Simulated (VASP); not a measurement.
A run of VASP 6.6.1 is set up as follows.

The input INCAR:

```
PREC     = Accurate       # precision mode
ENCUT    = 520            # plane-wave cutoff, eV
EDIFF    = 1E-6           # SCF threshold, eV
ISMEAR   = 0              # smearing method
SIGMA    = 0.02           # smearing width, eV
LREAL    = F              # projectors in reciprocal space
LASPH    = T              # aspherical terms in the spheres
NELM     = 80             # most SCF steps
ALGO     = Fast           # electronic algorithm
ISIF     = 2              # what is computed and relaxed
LWAVE    = F              # write WAVECAR
LCHARG   = F              # write CHGCAR
LDIPOL   = T            
IDIPOL   = 3            
DIPOL    = 0.5 0.5 0.498
GGA      = PE             # functional
IVDW     = 12             # dispersion correction
NBANDS   = 18             # bands
```

File KPOINTS:

```
regular mesh
0
Gamma
  9 9 1
```

File POSCAR:

```
AlBiH2
1.0
    4.5714172990      0.0000000000      0.0000000000
   -2.2857086495      3.9589635122      0.0000000000
    0.0000000000      0.0000000000     32.0000000000
Al Bi H
1 1 2
Direct
    0.3333333333      0.6666666667      0.5120848086
    0.6666666667      0.3333333333      0.4867098906
    0.3333333333      0.6666666667      0.5619185951
    0.6666666667      0.3333333333      0.4308492057
```

Potentials or basis: VASP PAW PBE potentials, release 64 (Al, Bi_d, H).

Launch:

```bash
$ cat potpaw_PBE.64/Al/POTCAR potpaw_PBE.64/Bi_d/POTCAR potpaw_PBE.64/H/POTCAR > POTCAR
$ mpirun -np 1 vasp_std > vasp.out
```

(1) Predict the largest force.

(2) Estimate the band gap on the k mesh.

(3) What does it give for the dispersion energy per atom?

Results:

(1) 0.013 eV/Å.

(2) 1.12 eV, direct.

(3) -0.086 eV.

Caveat: spin-orbit coupling is left out, which as a rule narrows the gap of such compounds by several tenths of an eV.

The PBE+D3(BJ) single point behind this (4 atoms in its input) took 4.6 min of wall time on one MPI rank of Intel Xeon Platinum 8488C (Sapphire Rapids). The host was shared with other jobs, which can slow a run.
